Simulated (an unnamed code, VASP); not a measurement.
# TePtSe in two plane-wave programs, part 2 of 3

Wanted: the spread between two codes on one cell, functional and k mesh. The cell is taken from a series of runs on this material, whose earlier steps may have relaxed, scaled, displaced or heated it; both programs get it as it stands.

VASP 6.6.1 and the unnamed code.

So far: Set-up; the unnamed code: zone-centre phonons, PBEsol, pair 1.

**3. VASP: zone-centre phonons, PBEsol, pair 1**

Level of this step: PBEsol; plane waves and PAW (Pt, Se, Te) (VASP).

The same cell, functional and mesh now go to VASP, with its own data sets.

Lines of VASP's logs that name or quote its potential files are left out.

Contents of INCAR:

```
SYSTEM = TePtSe
PREC = Accurate
ENCUT = 500
EDIFF = 1E-08
NELM = 120
ISMEAR = 0
SIGMA = 0.01
LREAL = .FALSE.
ALGO = Normal
GGA = PS
NBANDS = 17
LASPH = .TRUE.
LORBIT = 11
LWAVE = .FALSE.
LCHARG = .FALSE.
ISIF = 2
IBRION = 8
GGA_COMPAT = .FALSE.
EFERMI = MIDGAP
NELMDL = -8
KPAR = 2
```

Contents of POSCAR:

```
TePtSe
1.0
    3.8789908135      0.0000000000      0.0000000000
   -1.9394954068      3.3260441441      0.0000000000
    0.0000000000      0.0000000000     30.0000000000
Pt Se Te
1 1 1
Direct
    0.0001358759      0.0002717518      0.3335731682
    0.3343086455      0.6686172910      0.3757022929
    0.6655554786      0.3311109572      0.2873912055
```

Contents of KPOINTS:

```
Automatic mesh
0
Gamma
9 9 1
0 0 0
```

The projector-augmented-wave data sets are Pt, Se and Te (PBE family, release 64).

Command:

```
$ mpirun -np 2 vasp_std
```

Numbers of over 12 decimals in the logs are rounded to 6 here.

The log of the run:

```text
[banner, memory and clock lines left out]
running    2 mpi-ranks, on    1 nodes
 distrk:  each k-point on    1 cores,    2 groups
 distr:  one band on    1 cores,    1 groups

 POSCAR found type information on POSCAR PtSeTe
 POSCAR found :  3 types and       3 ions
|                                                                             |
|               ----> ADVICE to this user running VASP <----                  |
|                                                                             |
|     You enforced a specific xc type in the INCAR file but a different       |
|     [... a line on the potential file left out ...]
|     I HOPE YOU KNOW WHAT YOU ARE DOING!                                     |
|                                                                             |

 LDA part: xc-table for (Slater+PW92), standard interpolation
 POSCAR, INCAR and KPOINTS ok, starting setup
 FFT: planning ... GRIDC
 FFT: planning ... GRID_SOFT
 FFT: planning ... GRID
 WAVECAR not read
 entering main loop
       N       E                     dE             d eps       ncg     rms          rms(c)
DAV:   1     0.167815537048E+03    0.16782E+03   -0.63853E+03   850   0.859E+02
DAV:   2     0.303288753656E+01   -0.16478E+03   -0.15676E+03  1451   0.153E+02
DAV:   3    -0.157457868320E+02   -0.18779E+02   -0.18660E+02  1074   0.654E+01
DAV:   4    -0.160804891906E+02   -0.33470E+00   -0.33428E+00  1170   0.103E+01
DAV:   5    -0.160883301617E+02   -0.78410E-02   -0.78407E-02  1335   0.148E+00
DAV:   6    -0.160883853712E+02   -0.55210E-04   -0.55209E-04  1200   0.113E-01
DAV:   7    -0.160883869465E+02   -0.15753E-05   -0.15752E-05  1341   0.170E-02
DAV:   8    -0.160883869605E+02   -0.13980E-07   -0.14008E-07  1192   0.156E-03    0.125E+01
DAV:   9    -0.154840023104E+02    0.60438E+00   -0.41879E+00  1078   0.182E+01    0.768E+00
DAV:  10    -0.153598174202E+02    0.12418E+00   -0.12675E+00  1041   0.104E+01    0.300E+00
DAV:  11    -0.152981741593E+02    0.61643E-01   -0.12514E-01  1156   0.334E+00    0.720E-01
DAV:  12    -0.152939749041E+02    0.41993E-02   -0.33532E-02  1189   0.142E+00    0.234E-01
DAV:  13    -0.152940531200E+02   -0.78216E-04   -0.18153E-03  1174   0.297E-01    0.188E-01
DAV:  14    -0.152941687159E+02   -0.11560E-03   -0.35015E-04  1163   0.117E-01    0.666E-02
[...]
DAV:  25    -0.152942503503E+02   -0.68052E-06   -0.16153E-08  1013   0.761E-04    0.300E-04
DAV:  26    -0.152942511488E+02   -0.79857E-06   -0.71673E-09   905   0.272E-04    0.147E-04
DAV:  27    -0.152942514639E+02   -0.31502E-06   -0.79939E-09   971   0.298E-04    0.120E-04
DAV:  28    -0.152942517619E+02   -0.29802E-06   -0.24625E-09   876   0.176E-04    0.844E-05
DAV:  29    -0.152942518730E+02   -0.11116E-06   -0.47126E-10   892   0.113E-04    0.717E-05
DAV:  30    -0.152942519111E+02   -0.38090E-07    0.29832E-10   881   0.621E-05    0.337E-05
DAV:  31    -0.152942519329E+02   -0.21736E-07    0.38598E-10   855   0.326E-05    0.137E-05
DAV:  32    -0.152942519382E+02   -0.53708E-08    0.50518E-10   923   0.189E-05
   1 F= -.15294252E+02 E0= -.15294252E+02  d E =0.000000E+00
 Linear response reoptimize wavefunctions to high precision
DAV:   1    -0.152942519407E+02   -0.24788E-08    0.49864E-10   856   0.961E-06
DAV:   2    -0.152942519407E+02    0.55479E-10    0.51794E-10   945   0.215E-06
 Linear response DOF=           9
 Linear response progress:
  Degree of freedom:   1/  9
       N       E                     dE             d eps       ncg     rms          rms(c)
RMM:   1    -0.254564360812E+00   -0.25456E+00   -0.25112E-01  2596   0.331E+00
RMM:   2    -0.248839521600E+00    0.57248E-02   -0.73130E-03  2119   0.509E-01    0.199E-01
RMM:   3    -0.248670247136E+00    0.16927E-03   -0.42547E-04  2109   0.126E-01    0.120E-01
RMM:   4    -0.249127589072E+00   -0.45734E-03   -0.68994E-04  2211   0.143E-01    0.210E-02
RMM:   5    -0.249085559832E+00    0.42029E-04   -0.45028E-05  2247   0.414E-02    0.927E-03
[...]
RMM:  15    -0.283506741716E+00    0.25219E-07    0.29161E-08  1643   0.101E-04    0.104E-05
RMM:  16    -0.283506797449E+00   -0.55732E-07   -0.41770E-09  1619   0.654E-05    0.421E-06
RMM:  17    -0.283506837357E+00   -0.39908E-07   -0.65553E-09  1672   0.691E-05    0.353E-06
RMM:  18    -0.283506825265E+00    0.12092E-07   -0.10728E-08  1624   0.532E-05    0.104E-06
RMM:  19    -0.283506818260E+00    0.70049E-08   -0.15177E-08  1519   0.462E-05    0.510E-07
 first order change of Fermi-energy   0.23106E+00
 force on displaced ion       1 direction 3 :   0.000  -0.103 -15.141
 Linear response progress:
  Degree of freedom:   4/  9
       N       E                     dE             d eps       ncg     rms          rms(c)
RMM:   1    -0.771206128699E-01   -0.77121E-01    0.66650E-02  3320   0.148E+00
RMM:   2    -0.763423641886E-01    0.77825E-03   -0.25602E-03  2208   0.257E-01    0.104E-01
RMM:   3    -0.763136521725E-01    0.28712E-04   -0.11617E-04  2298   0.549E-02    0.590E-02
RMM:   4    -0.763273820388E-01   -0.13730E-04   -0.31428E-05  2372   0.338E-02    0.619E-03
RMM:   5    -0.763210773015E-01    0.63047E-05   -0.68052E-07  2474   0.621E-03    0.221E-03
RMM:   6    -0.763158849281E-01    0.51924E-05   -0.16066E-07  2488   0.226E-03    0.422E-04
[...]
Linear response progress:
  Degree of freedom:   6/  9
       N       E                     dE             d eps       ncg     rms          rms(c)
RMM:   1    -0.112009436622E+00   -0.11201E+00    0.58895E-02  1930   0.139E+00
RMM:   2    -0.111178924518E+00    0.83051E-03   -0.22440E-03  1371   0.243E-01    0.163E-01
RMM:   3    -0.111006033744E+00    0.17289E-03   -0.14928E-04  1481   0.561E-02    0.103E-01
RMM:   4    -0.110912565547E+00    0.93468E-04   -0.87833E-05  1498   0.475E-02    0.155E-02
RMM:   5    -0.110921344930E+00   -0.87794E-05   -0.10772E-05  1526   0.163E-02    0.839E-03
RMM:   6    -0.110936334488E+00   -0.14990E-04   -0.13997E-06  1500   0.540E-03    0.324E-03
RMM:   7    -0.110942770626E+00   -0.64361E-05   -0.19939E-07  1530   0.225E-03    0.111E-03
RMM:   8    -0.110941599219E+00    0.11714E-05   -0.90268E-08  1516   0.148E-03    0.514E-04
RMM:   9    -0.110943592395E+00   -0.19932E-05   -0.22060E-08  1521   0.456E-04    0.310E-04
RMM:  10    -0.110945917156E+00   -0.23248E-05   -0.23096E-08  1508   0.401E-04    0.175E-04
RMM:  11    -0.110948338579E+00   -0.24214E-05   -0.53354E-08  1521   0.355E-04    0.805E-05
RMM:  12    -0.110950125369E+00   -0.17868E-05   -0.17595E-07  1607   0.404E-04    0.776E-05
RMM:  13    -0.110950397110E+00   -0.27174E-06   -0.36588E-08  1637   0.204E-04    0.486E-05
RMM:  14    -0.110950497751E+00   -0.10064E-06    0.30425E-07  1626   0.982E-05    0.134E-05
RMM:  15    -0.110950489274E+00    0.84762E-08    0.50175E-08  1632   0.101E-04    0.147E-05
 first order change of Fermi-energy   0.13216E+00
 force on displaced ion       2 direction 3 :   0.000  -0.030  -9.098
 Linear response progress:
  Degree of freedom:   7/  9
       N       E                     dE             d eps       ncg     rms          rms(c)
RMM:   1    -0.412333992015E-01   -0.41233E-01    0.33453E-02  3444   0.105E+00
RMM:   2    -0.408357961699E-01    0.39760E-03   -0.19726E-03  2334   0.220E-01    0.912E-02
RMM:   3    -0.407812561536E-01    0.54540E-04   -0.93071E-05  2255   0.551E-02    0.587E-02
RMM:   4    -0.407306896439E-01    0.50567E-04   -0.25973E-05  2370   0.300E-02    0.836E-03
RMM:   5    -0.407217948613E-01    0.88948E-05   -0.12534E-06  2466   0.650E-03    0.403E-03
RMM:   6    -0.407156354930E-01    0.61594E-05   -0.29231E-07  2474   0.264E-03    0.135E-03
RMM:   7    -0.407151923705E-01    0.44312E-06   -0.25004E-08  2518   0.718E-04    0.648E-04
RMM:   8    -0.407151040241E-01    0.88346E-07   -0.29460E-09  2514   0.298E-04    0.268E-04
RMM:   9    -0.407150764848E-01    0.27539E-07    0.28874E-08  2513   0.128E-04    0.856E-05
RMM:  10    -0.407150853154E-01   -0.88306E-08    0.20716E-08  2484   0.761E-05    0.127E-05
 first order change of Fermi-energy  -0.72043E-03
 force on displaced ion       3 direction 1 :  -8.577  -0.000   0.000
 Linear response progress:
  Degree of freedom:   8/  9
       N       E                     dE             d eps       ncg     rms          rms(c)
RMM:   1    -0.411496779024E-01   -0.41150E-01    0.31614E-02  2101   0.105E+00
RMM:   2    -0.406532793434E-01    0.49640E-03   -0.19602E-03  1423   0.221E-01    0.905E-02
RMM:   3    -0.405986692666E-01    0.54610E-04   -0.93769E-05  1380   0.552E-02    0.582E-02
RMM:   4    -0.405470297430E-01    0.51640E-04   -0.24883E-05  1445   0.296E-02    0.852E-03
RMM:   5    -0.405380957919E-01    0.89340E-05   -0.10072E-06  1513   0.650E-03    0.398E-03
RMM:   6    -0.405325029029E-01    0.55929E-05   -0.20907E-07  1514   0.259E-03    0.159E-03
RMM:   7    -0.405315519876E-01    0.95092E-06   -0.14108E-08  1537   0.861E-04    0.931E-04
RMM:   8    -0.405314300984E-01    0.12189E-06   -0.96840E-09  1523   0.467E-04    0.317E-04
RMM:   9    -0.405313784065E-01    0.51692E-07    0.66341E-09  1553   0.171E-04    0.855E-05
RMM:  10    -0.405313678625E-01    0.10544E-07   -0.12569E-08  1555   0.681E-05    0.370E-05
RMM:  11    -0.405313802492E-01   -0.12387E-07   -0.15317E-08  1516   0.573E-05    0.557E-06
RMM:  12    -0.405313965903E-01   -0.16341E-07   -0.58125E-09  1572   0.300E-05    0.516E-06
RMM:  13    -0.405314068456E-01   -0.10255E-07    0.23602E-08  1504   0.237E-05    0.125E-06
RMM:  14    -0.405314084817E-01   -0.16360E-08    0.23890E-08  1463   0.204E-05    0.747E-07
 first order change of Fermi-energy  -0.52619E+00
 force on displaced ion       3 direction 2 :   0.000  -8.647  -0.047
 Linear response progress:
  Degree of freedom:   9/  9
       N       E                     dE             d eps       ncg     rms          rms(c)
RMM:   1    -0.778997577776E-01   -0.77900E-01    0.28290E-02  1993   0.104E+00
RMM:   2    -0.768563185774E-01    0.10434E-02   -0.14635E-03  1396   0.211E-01    0.149E-01
RMM:   3    -0.766594837577E-01    0.19683E-03   -0.13070E-04  1457   0.591E-02    0.100E-01
RMM:   4    -0.765357178541E-01    0.12377E-03   -0.11906E-04  1543   0.513E-02    0.222E-02
RMM:   5    -0.765358767273E-01   -0.15887E-06   -0.16875E-05  1513   0.195E-02    0.124E-02
RMM:   6    -0.765504520821E-01   -0.14575E-04   -0.30256E-06  1527   0.793E-03    0.512E-03
RMM:   7    -0.765546145589E-01   -0.41625E-05   -0.29422E-07  1532   0.273E-03    0.175E-03
RMM:   8    -0.765550539237E-01   -0.43936E-06   -0.15670E-07  1535   0.198E-03    0.112E-03
RMM:   9    -0.765572572990E-01   -0.22034E-05   -0.32736E-08  1545   0.609E-04    0.764E-04
RMM:  10    -0.765594741210E-01   -0.22168E-05   -0.16124E-08  1505   0.466E-04    0.409E-04
RMM:  11    -0.765635312295E-01   -0.40571E-05   -0.28006E-08  1555   0.634E-04    0.165E-04
RMM:  12    -0.765653583739E-01   -0.18271E-05   -0.62321E-08  1620   0.415E-04    0.228E-04
RMM:  13    -0.765660477374E-01   -0.68936E-06   -0.31745E-07  1623   0.294E-04    0.560E-05
RMM:  14    -0.765661044871E-01   -0.56750E-07   -0.13850E-07  1650   0.152E-04    0.300E-05
RMM:  15    -0.765661550085E-01   -0.50521E-07   -0.38195E-07  1673   0.163E-04    0.352E-05
RMM:  16    -0.765661800928E-01   -0.25084E-07   -0.12072E-07  1679   0.988E-05    0.233E-05
RMM:  17    -0.765662309686E-01   -0.50876E-07   -0.74015E-08  1697   0.873E-05    0.568E-06
RMM:  18    -0.765662477021E-01   -0.16734E-07   -0.48201E-08  1660   0.716E-05    0.660E-06
RMM:  19    -0.765662598358E-01   -0.12134E-07   -0.21649E-08  1562   0.587E-05    0.294E-06
RMM:  20    -0.765662652788E-01   -0.54430E-08    0.33805E-09  1529   0.546E-05    0.177E-06
 first order change of Fermi-energy  -0.36391E+00
 force on displaced ion       3 direction 3 :   0.000  -0.048  -9.943
 Linear response finished
```

OUTCAR, selected parts (step 3):

```text
ion  position               nearest neighbor table
   1  0.000  0.000  0.334-   2 2.56   2 2.56   2 2.56   3 2.62   3 2.63   3 2.63
   2  0.334  0.669  0.376-   1 2.56   1 2.56   1 2.56
   3  0.666  0.331  0.287-   1 2.62   1 2.63   1 2.63

  LATTYP: Found a base centered orthorhombic cell.
 ALAT       =     3.8789908135
 B/A-ratio  =     1.7149017897
 C/A-ratio  =     7.7339703656

 Subroutine GETGRP returns: Found  2 space group operations
 (whereof  2 operations were pure point group operations)

The static configuration has the point symmetry C_1h.

 Found     25 irreducible k-points:

   k-points           NKPTS =     25   k-points in BZ     NKDIM =     25   number of bands    NBANDS=     17

   dimension x,y,z NGX =    28 NGY =   28 NGZ =  224
   dimension x,y,z NGXF=    56 NGYF=   56 NGZF=  448

   ENCUT  =  500.0 eV  36.75 Ry    6.06 a.u.   7.07  7.02 54.70*2*pi/ulx,y,z

   NELECT =      22.0000    total number of electrons

 k-points in reciprocal lattice and weights: Automatic mesh
   0.00000000  0.00000000  0.00000000       0.012
   0.11111111  0.00000000  0.00000000       0.049
   0.22222222  0.00000000  0.00000000       0.049
   0.33333333  0.00000000  0.00000000       0.049
   0.44444444  0.00000000  0.00000000       0.049
   0.00000000  0.11111111  0.00000000       0.025
   0.11111111  0.11111111  0.00000000       0.049
   0.22222222  0.11111111  0.00000000       0.049
   0.33333333  0.11111111  0.00000000       0.049
[...]
0.00000000  0.44444444  0.00000000       0.025
   0.11111111  0.44444444  0.00000000       0.025

 average (electrostatic) potential at core
       1 -77.2487       2 -61.1643       3 -97.3872

  Total       -0.5536787     -0.1631025     -0.0114837      0.0000000     -0.0002066      0.0000000
  in kB       -2.2919247     -0.6751547     -0.0475361      0.0000000     -0.0008552      0.0000000
  external PRESSURE =      -1.0048718 kB  Pullay stress =       0.0000000 kB

  energy-cutoff  :      500.00
  volume of cell :      387.05
      direct lattice vectors                 reciprocal lattice vectors
     3.878990814  0.000000000  0.000000000     0.257799012  0.150328732  0.000000000
    -1.939495407  3.326044144  0.000000000     0.000000000  0.300657465  0.000000000
     0.000000000  0.000000000 30.000000000     0.000000000  0.000000000  0.033333333

 POSITION                                       TOTAL-FORCE (eV/Angst)
 -----------------------------------------------------------------------------------
     -0.00000      0.00090     10.00720         0.000000     -0.000346     -0.005258
     -0.00000      2.22385     11.27107        -0.000000      0.000168      0.004021
      1.93950      1.10129      8.62174        -0.000000      0.000178      0.001236
 -----------------------------------------------------------------------------------
    total drift:                                0.000000     -0.000098      0.000114

 Eigenvectors and eigenvalues of the dynamical matrix
 ----------------------------------------------------

   1 f  =    6.259426 THz    39.329135 2PiTHz  208.791987 cm-1    25.886895 meV
             X         Y         Z           dx          dy          dz
     -0.000000  0.000904 10.007195     0.000000   -0.038827   -0.645437
     -0.000000  2.223851 11.271069    -0.000000    0.032288    0.727601
      1.939495  1.101290  8.621736    -0.000000    0.022510    0.225723

   2 f  =    5.916596 THz    37.175071 2PiTHz  197.356410 cm-1    24.469065 meV
             X         Y         Z           dx          dy          dz
     -0.000000  0.000904 10.007195     0.000000   -0.701426    0.032047
     -0.000000  2.223851 11.271069    -0.000000    0.579166   -0.046478
      1.939495  1.101290  8.621736    -0.000000    0.411549   -0.003087

   3 f  =    5.861831 THz    36.830968 2PiTHz  195.529625 cm-1    24.242573 meV
             X         Y         Z           dx          dy          dz
     -0.000000  0.000904 10.007195    -0.704928   -0.000000    0.000000
     -0.000000  2.223851 11.271069     0.568435    0.000000   -0.000000
      1.939495  1.101290  8.621736     0.424215    0.000000   -0.000000

   4 f  =    5.196691 THz    32.651771 2PiTHz  173.342943 cm-1    21.491776 meV
             X         Y         Z           dx          dy          dz
     -0.000000  0.000904 10.007195    -0.000000   -0.006793    0.310938
     -0.000000  2.223851 11.271069    -0.000000    0.014297    0.521393
      1.939495  1.101290  8.621736     0.000000   -0.002986   -0.794485

   5 f  =    4.551716 THz    28.599274 2PiTHz  151.828895 cm-1    18.824375 meV
             X         Y         Z           dx          dy          dz
     -0.000000  0.000904 10.007195     0.000000   -0.144381    0.003218
     -0.000000  2.223851 11.271069     0.000000   -0.683197    0.005982
      1.939495  1.101290  8.621736    -0.000000    0.715735   -0.008565

   6 f  =    4.516793 THz    28.379845 2PiTHz  150.663982 cm-1    18.679945 meV
             X         Y         Z           dx          dy          dz
     -0.000000  0.000904 10.007195     0.132401    0.000000   -0.000000
     -0.000000  2.223851 11.271069     0.693039    0.000000   -0.000000
      1.939495  1.101290  8.621736    -0.708637   -0.000000    0.000000

   7 f/i=    0.000328 THz     0.002060 2PiTHz    0.010939 cm-1     0.001356 meV
             X         Y         Z           dx          dy          dz
     -0.000000  0.000904 10.007195    -0.000000    0.286279    0.635387
     -0.000000  2.223851 11.271069    -0.000000    0.182185    0.404233
      1.939495  1.101290  8.621736    -0.000000    0.231566    0.513916

   8 f/i=    0.000984 THz     0.006180 2PiTHz    0.032808 cm-1     0.004068 meV
             X         Y         Z           dx          dy          dz
     -0.000000  0.000904 10.007195    -0.000000    0.635332   -0.286312
     -0.000000  2.223851 11.271069    -0.000000    0.404192   -0.182060
      1.939495  1.101290  8.621736    -0.000000    0.514016   -0.231624

   9 f/i=    0.001025 THz     0.006439 2PiTHz    0.034186 cm-1     0.004238 meV
             X         Y         Z           dx          dy          dz
     -0.000000  0.000904 10.007195     0.696812    0.000000   -0.000000
     -0.000000  2.223851 11.271069     0.443371    0.000000   -0.000000
      1.939495  1.101290  8.621736     0.563804    0.000000   -0.000000

 ELASTIC MODULI CONTR FROM IONIC RELAXATION (kBar)
 Direction    XX          YY          ZZ          XY          YZ          ZX
 --------------------------------------------------------------------------------
 XX        -147.9548    -79.7366   -138.0076      0.0000     64.5354     -0.0000
 YY         -79.7366   -153.4183   -138.9959      0.0000    -69.1898      0.0000
 ZZ        -138.0076   -138.9959   -167.3945      0.0000     -0.3506      0.0000
 XY           0.0000      0.0000      0.0000    -37.2175      0.0000     63.9407
 YZ          64.5354    -69.1898     -0.3506      0.0000   -128.1202      0.0000
 ZX          -0.0000      0.0000      0.0000     63.9407      0.0000   -111.4404
 --------------------------------------------------------------------------------
```

Energies printed during the response cycles are not total energies of the cell.

**4. Comparison**

Known differences besides the potentials themselves: fixed occupations in the unnamed code, narrow Gaussian smearing in VASP; the unnamed code cuts the interaction across the vacuum, VASP repeats the sheet without a dipole correction; the data sets hold 50 valence electrons in the unnamed code (on its PAW soft_1 files) and 22 in VASP; the cutoff is 420 eV in the unnamed code and 500 eV in VASP; the unnamed code makes its cores anew for this functional, VASP keeps those of its PBE data sets. Total energies have different zeros and are not compared.

Both answers:

| quantity | unnamed code | VASP | difference |
| --- | --- | --- | --- |
| optical mode 1 (cm⁻¹) | 150.6 | 150.7 | -0.06 % |
| optical mode 2 (cm⁻¹) | 151.7 | 151.8 | -0.10 % |
| optical mode 3 (cm⁻¹) | 172.8 | 173.3 | -0.30 % |
| optical mode 4 (cm⁻¹) | 195.0 | 195.5 | -0.26 % |
| optical mode 5 (cm⁻¹) | 196.8 | 197.4 | -0.26 % |
| optical mode 6 (cm⁻¹) | 208.3 | 208.8 | -0.22 % |

Modes are paired by rising frequency, not by their patterns, so a pair may set unlike modes beside each other; they are those without the splitting of longitudinal modes. Where the cell holds vacuum, a pressure given here is an average over it and none of the material.

[end of part 2 of 3]

[Lines on the potential files, build, host, timing and source positions are cut from VASP's logs without a mark.]

[Logs are printed without paths, hosts, clocks, repeated set-up lines and the standing remarks that a program may print on its own settings, such as how far it seeks lower states.]

[Hosts, paths, dates, database ids (printed as entryN), source tags and the programs' standing remarks are cut or masked in the printed files.]

[VASP runs that did not converge can be left out without a line of their own.]
